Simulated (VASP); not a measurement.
# Sc3Bi (Pm-3m) in VASP: a series of runs

Sc3Bi is run at these levels: r2SCAN; tasks: single point.

Everything below comes from runs of VASP 6.6.1. Logs are shortened: lines on timing, memory, paths and dates and some standing lists are left out, and cuts for length are marked.

**1. The cell of the first run**

The structure is cubic, space group Pm-3m (No. 221). Conventional cell: a = 4.555 Å, b = 4.555 Å, c = 4.555 Å, α = 90.00°, β = 90.00°, γ = 90.00°. Within 4.2 Å of Sc (site symmetry 4/mmm) lie 8 Sc at 3.22 Å and 4 Bi at 3.22 Å. Bi (site symmetry m-3m) has 12 Sc at 3.22 Å within 4.2 Å.

**2. Single point, r2SCAN**

File POSCAR:

```
Sc3Bi
1.0
    4.5546357826      0.0000000000      0.0000000000
    0.0000000000      4.5546357826      0.0000000000
    0.0000000000      0.0000000000      4.5546357826
Sc Bi
3 1
Direct
    0.0000000000      0.5000000000      0.5000000000
    0.5000000000      0.0000000000      0.5000000000
    0.5000000000      0.5000000000      0.0000000000
    0.0000000000      0.0000000000      0.0000000000
```

File INCAR.step1:

```
SYSTEM = Sc3Bi
  PREC = Accurate
  ENCUT = 520
  ISMEAR = 0
  SIGMA = 0.1
  LREAL = .False.
  LASPH = .True.
  NELM = 80
  NBANDS = 32
  GGA = PE
  ALGO = Normal
  EDIFF = 1E-4
  LWAVE = .True.
  LCHARG = .False.
```

File INCAR.step2:

```
SYSTEM = Sc3Bi
  PREC = Accurate
  ENCUT = 520
  EDIFF = 1E-6
  ISMEAR = 0
  SIGMA = 0.1
  LREAL = .False.
  LASPH = .True.
  NELM = 80
  ALGO = Normal
  ISIF = 2
  LWAVE = .False.
  LCHARG = .False.
  METAGGA = R2SCAN
  LMIXTAU = .True.
  NBANDS = 32
  ISTART = 1
```

File KPOINTS:

```
Automatic mesh
0
Gamma
  4 4 4
  0 0 0
```

Potentials or basis: VASP PAW PBE potentials, release 64 (Sc_sv, Bi_d).

Run with:

```console
$ cat potpaw_PBE.64/Sc_sv/POTCAR potpaw_PBE.64/Bi_d/POTCAR > POTCAR
$ cp INCAR.step1 INCAR
$ mpirun -np 1 vasp_std > vasp.out
$ cp INCAR.step2 INCAR
$ mpirun -np 1 vasp_std > vasp.out
```

OUTCAR:

```text
SYSTEM = Sc3Bi
   PREC = Accurate
   ENCUT = 520
   EDIFF = 1E-6
   ISMEAR = 0
   LREAL = .False.
   LASPH = .True.
   NELM = 80
   ISIF = 2
   METAGGA = R2SCAN
   ISTART = 1

 ion  position               nearest neighbor table
   1  0.000  0.500  0.500-   2 3.22   3 3.22   4 3.22   3 3.22   4 3.22   2 3.22   4 3.22   4 3.22
                             2 3.22   3 3.22   3 3.22   2 3.22
   2  0.500  0.000  0.500-   1 3.22   3 3.22   4 3.22   3 3.22   4 3.22   1 3.22   3 3.22   3 3.22
                             1 3.22   4 3.22   4 3.22   1 3.22
   3  0.500  0.500  0.000-   1 3.22   2 3.22   4 3.22   1 3.22   2 3.22   2 3.22   4 3.22   2 3.22
                             1 3.22   4 3.22   1 3.22   4 3.22
   4  0.000  0.000  0.000-   1 3.22   2 3.22   3 3.22   1 3.22   2 3.22   1 3.22   3 3.22   1 3.22
                             2 3.22   3 3.22   2 3.22   3 3.22

  LATTYP: Found a simple cubic cell.
 ALAT       =     4.5546357826

  Lattice vectors:

 A1 = (   4.5546357826,   0.0000000000,   0.0000000000)
 A2 = (   0.0000000000,   4.5546357826,   0.0000000000)
 A3 = (   0.0000000000,   0.0000000000,   4.5546357826)

Analysis of symmetry for initial positions (statically):
=====================================================================
 Subroutine PRICEL returns:
 Original cell was already a primitive cell.

 Routine SETGRP: Setting up the symmetry group for a
 simple cubic supercell.

 Subroutine GETGRP returns: Found 48 space group operations
 (whereof 48 operations were pure point group operations)
 out of a pool of 48 trial point group operations.

The static configuration has the point symmetry O_h .

Analysis of symmetry for dynamics (positions and initial velocities):
=====================================================================
 Subroutine PRICEL returns:
 Original cell was already a primitive cell.

 Routine SETGRP: Setting up the symmetry group for a
 simple cubic supercell.

 Subroutine GETGRP returns: Found 48 space group operations
 (whereof 48 operations were pure point group operations)
 out of a pool of 48 trial point group operations.

The dynamic configuration has the point symmetry O_h .

 Subroutine INISYM returns: Found 48 space group operations
 (whereof 48 operations are pure point group operations),
 and found     1 'primitive' translations

----------------------------------------------------------------------------------------

                                     Primitive cell

  volume of cell :      94.4846

  direct lattice vectors                    reciprocal lattice vectors
     4.554635783  0.000000000  0.000000000     0.219556524  0.000000000  0.000000000
     0.000000000  4.554635783  0.000000000     0.000000000  0.219556524  0.000000000
     0.000000000  0.000000000  4.554635783     0.000000000  0.000000000  0.219556524

  length of vectors
     4.554635783  4.554635783  4.554635783     0.219556524  0.219556524  0.219556524

  position of ions in fractional coordinates (direct lattice)
     0.000000000  0.500000000  0.500000000
     0.500000000  0.000000000  0.500000000
     0.500000000  0.500000000  0.000000000
     0.000000000  0.000000000  0.000000000

  ion indices of the primitive-cell ions
   primitive index   ion index
                 1           1
                 2           2
                 3           3
                 4           4

----------------------------------------------------------------------------------------

 KPOINTS: Automatic mesh

Automatic generation of k-mesh.
 Grid dimensions read from file:
 generate k-points for:    4    4    4

 Generating k-lattice:

  Cartesian coordinates                     Fractional coordinates (reciprocal lattice)
     0.054889131  0.000000000  0.000000000     0.250000000  0.000000000  0.000000000
     0.000000000  0.054889131  0.000000000     0.000000000  0.250000000  0.000000000
     0.000000000  0.000000000  0.054889131     0.000000000  0.000000000  0.250000000

  Length of vectors
     0.054889131  0.054889131  0.054889131

  Shift w.r.t. Gamma in fractional coordinates (k-lattice)
     0.000000000  0.000000000  0.000000000

 Subroutine IBZKPT returns following result:
 ===========================================

 Found     10 irreducible k-points:

 Following reciprocal coordinates:
            Coordinates               Weight
  0.000000  0.000000  0.000000      1.000000
  0.250000  0.000000  0.000000      6.000000
  0.500000  0.000000  0.000000      3.000000
  0.250000  0.250000  0.000000     12.000000
  0.500000  0.250000  0.000000     12.000000
  0.500000  0.500000  0.000000      3.000000
  0.250000  0.250000  0.250000      8.000000
  0.500000  0.250000  0.250000     12.000000
  0.500000  0.500000  0.250000      6.000000
  0.500000  0.500000  0.500000      1.000000
   k-points           NKPTS =     10   k-points in BZ     NKDIM =     10   number of bands    NBANDS=     32
   number of dos      NEDOS =    301   number of ions     NIONS =      4
   total plane-waves  NPLWV =  46656
   dimension x,y,z NGX =    36 NGY =   36 NGZ =   36
   dimension x,y,z NGXF=    72 NGYF=   72 NGZF=   72
   ions per type =               3   1
   NGX,Y,Z   is equivalent  to a cutoff of  13.14, 13.14, 13.14 a.u.
   NGXF,Y,Z  is equivalent  to a cutoff of  26.28, 26.28, 26.28 a.u.
 SYSTEM =  Sc3Bi
   PREC   = accura    normal or accurate (medium, high low for compatibility)
   ISTART =      1    job   : 0-new  1-cont  2-samecut
   ICHARG =      0    charge: 1-file 2-atom 10-const
   ISPIN  =      1    spin polarized calculation?
   LNONCOLLINEAR =      F non collinear calculations
   LSORBIT =      F    spin-orbit coupling
   LASPH  =      T    aspherical Exc in radial PAW
   ENCUT  =  520.0 eV  38.22 Ry    6.18 a.u.   8.47  8.47  8.47*2*pi/ulx,y,z
   NELM   =     80;   NELMIN=  2; NELMDL=  0     # of ELM steps
   EDIFF  = 0.1E-05   stopping-criterion for ELM
   LREAL  =      F    real-space projection
   EDIFFG = 0.1E-04   stopping-criterion for IOM
   NSW    =      0    number of steps for IOM
   IBRION =     -1    ionic relax: 0-MD 1-quasi-New 2-CG
   NFREE  =      0    steps in history (QN), initial steepest desc. (CG)
   ISIF   =      2    stress and relaxation
   ISYM   =      2    0-nonsym 1-usesym 2-fastsym
   POTIM  = 0.5000    time-step for ionic-motion
   TEBEG  =    0.0;   TEEND  =   0.0 temperature during run
   PSTRESS=    0.0 pullay stress
   NELECT =      48.0000    total number of electrons
   NUPDOWN=      -1.0000    fix difference up-down
   EMIN   =  10.00;   EMAX   =-10.00  energy-range for DOS
   EFERMI =   0.00;   METHOD = LEGACY
   ISMEAR =     0;   SIGMA  =   0.10  broadening in eV -4-tet -1-fermi 0-gaus
   EFERMI_NEDOS =   21; number of points for ismear=-14 and -15
   IALGO  =     38    algorithm
   IMIX   =      4    mixing-type and parameters
     AMIX     =   0.40;   BMIX     =  1.00
     AMIX_MAG =   1.60;   BMIX_MAG =  1.00
  volume/ion in A,a.u.               =      23.62       159.40
  Fermi-wavevector in a.u.,A,eV,Ry     =   1.306276  2.468504 23.216394  1.706357
  Thomas-Fermi vector in A             =   2.437089
   LORBIT       =      0    0 simple, 1 ext, 2 COOP (PROOUT), +10 PAW based schemes
   METAGGA = R2SCAN    functional components
   LHFCALC =     F    Hartree Fock is set to
   AEXX    =    0.0000 exact exchange contribution
   IVDW    =     0    specifies the selected vdW correction
   LEPSILON=     F    determine dielectric tensor
   LRPA    =     F    only Hartree local field effects (RPA)
 non-spin polarized calculation
 Gauss-broadening in eV      SIGMA  =   0.10
  energy-cutoff  :      520.00
  volume of cell :       94.48
 maximum number of plane-waves:      2560
 NGX is ok and might be reduce to    36
   NGX = 17   NGY = 17   NGZ = 17

 number of electron      48.0000029 magnetization

 Free energy of the ion-electron system (eV)
  ---------------------------------------------------
  ext. energy  EPLUGINS =         0.00000000
  ---------------------------------------------------
  free energy    TOTEN  =       -93.92119550 eV

  energy without entropy =      -93.86499976  energy(sigma->0) =      -93.89309763

 E-fermi :   6.2893     XC(G=0): -11.2199

 val. band max:        6.2718525309   @ k =   0.5000   0.5000   0.5000
 cond. band min:       6.3531332660   @ k =   0.2500   0.0000   0.0000
 fundamental gap:      0.0812807351
 Fermi energy:         6.2892998060

 k-point     1 :       0.0000    0.0000    0.0000
  band No.  band energies     occupation
      1     -45.4977      2.00000
      2     -45.4233      2.00000
      3     -45.4233      2.00000
      4     -23.3296      2.00000
      5     -23.3296      2.00000
      6     -23.3296      2.00000
[... 24 lines left out ...]
     31       8.4446      0.00000
     32       9.7604      0.00000

 k-point     2 :       0.2500    0.0000    0.0000
  band No.  band energies     occupation
      1     -45.4882      2.00000
      2     -45.4328      2.00000
      3     -45.4232      2.00000
      4     -23.3075      2.00000
      5     -23.3075      2.00000
      6     -23.3044      2.00000
[... 24 lines left out ...]
     31       8.7054      0.00000
     32       9.2324      0.00000

 k-point     3 :       0.5000    0.0000    0.0000
  band No.  band energies     occupation
      1     -45.4727      2.00000
      2     -45.4480      2.00000
      3     -45.4231      2.00000
      4     -23.2747      2.00000
      5     -23.2747      2.00000
      6     -23.2732      2.00000
[... 24 lines left out ...]
     31       8.3268      0.00000
     32       8.5136      0.00000

 k-point     4 :       0.2500    0.2500    0.0000
  band No.  band energies     occupation
      1     -45.4797      2.00000
      2     -45.4356      2.00000
      3     -45.4286      2.00000
      4     -23.3355      2.00000
      5     -23.2867      2.00000
      6     -23.2644      2.00000
[... 164 lines left out ...]
     31       8.6175      0.00000
     32       8.6941      0.00000

 k-point     9 :       0.5000    0.5000    0.2500
  band No.  band energies     occupation
      1     -45.4477      2.00000
      2     -45.4477      2.00000
      3     -45.4477      2.00000
      4     -23.3796      2.00000
      5     -23.3356      2.00000
      6     -23.3356      2.00000
[... 24 lines left out ...]
     31       8.6528      0.00000
     32       8.6585      0.00000

 k-point    10 :       0.5000    0.5000    0.5000
  band No.  band energies     occupation
      1     -45.4476      2.00000
      2     -45.4476      2.00000
      3     -45.4476      2.00000
      4     -23.3769      2.00000
      5     -23.3769      2.00000
      6     -23.3769      2.00000
[... 24 lines left out ...]
     31       8.5459      0.00000
     32       8.5459      0.00000

------------------------ aborting loop because EDIFF is reached ----------------------------------------

  FORCE on cell =-STRESS in cart. coord.  units (eV):
  Direction    XX          YY          ZZ          XY          YZ          ZX
  --------------------------------------------------------------------------------------
  -------------------------------------------------------------------------------------
  Total        0.5557778      0.5557778      0.5557778     -0.0000000      0.0000000     -0.0000000
  in kB        9.4243370      9.4243370      9.4243370     -0.0000000      0.0000000     -0.0000000
  external PRESSURE =       9.4243370 kB  Pullay stress =       0.0000000 kB

 VOLUME and BASIS-vectors are now :
 -----------------------------------------------------------------------------
  energy-cutoff  :      520.00
  volume of cell :       94.48
      direct lattice vectors                 reciprocal lattice vectors
     4.554635783  0.000000000  0.000000000     0.219556524  0.000000000  0.000000000
     0.000000000  4.554635783  0.000000000     0.000000000  0.219556524  0.000000000
     0.000000000  0.000000000  4.554635783     0.000000000  0.000000000  0.219556524

 POSITION                                       TOTAL-FORCE (eV/Angst)
 -----------------------------------------------------------------------------------
      0.00000      2.27732      2.27732         0.000000      0.000000      0.000000
      2.27732      0.00000      2.27732         0.000000      0.000000      0.000000
      2.27732      2.27732      0.00000         0.000000      0.000000      0.000000
      0.00000      0.00000      0.00000         0.000000      0.000000      0.000000
 -----------------------------------------------------------------------------------
    total drift:                                0.000000      0.000000      0.000000

  FREE ENERGIE OF THE ION-ELECTRON SYSTEM (eV)
  ---------------------------------------------------
  free  energy   TOTEN  =       -93.9211954990 eV

  energy  without entropy=      -93.8649997623  energy(sigma->0) =      -93.89309763
```

It used 380 s of CPU time on 1 thread of AMD EPYC 7R13 Processor (Zen 3) (shared host).

What came out:

```
Free energy            : -93.9212 eV
Pressure               : 0.9 GPa
Band gap on the k mesh : zero (band 24 reaches 6.50 eV, above the bottom of band 25 at 5.80 eV)
```

Levels at points of the mesh, in eV from the Fermi level:
```csv
k point,band 20,band 21,band 22,band 23,band 24,band 25,band 26,band 27,band 28,band 29
"(0.00, 0.00, 0.00)",-2.11,-2.11,-2.11,-1.30,-1.30,-0.49,-0.49,-0.49,1.39,2.16
"(0.50, 0.00, 0.00)",-2.78,-2.78,-1.56,-0.17,-0.03,0.64,0.64,0.86,1.13,1.39
"(0.50, 0.50, 0.00)",-4.82,-2.94,-1.82,-0.04,0.21,0.21,0.91,0.91,1.77,2.02
"(0.50, 0.50, 0.50)",-3.72,-3.72,-1.69,-1.69,-1.69,-0.02,1.23,1.23,1.23,1.86
```

Caveat: the PAW data sets were made with another functional, which shifts forces and pressure a little; spin-orbit coupling is left out, which moves the levels of the heavy elements.

(Part 1 of 2 ends here.)
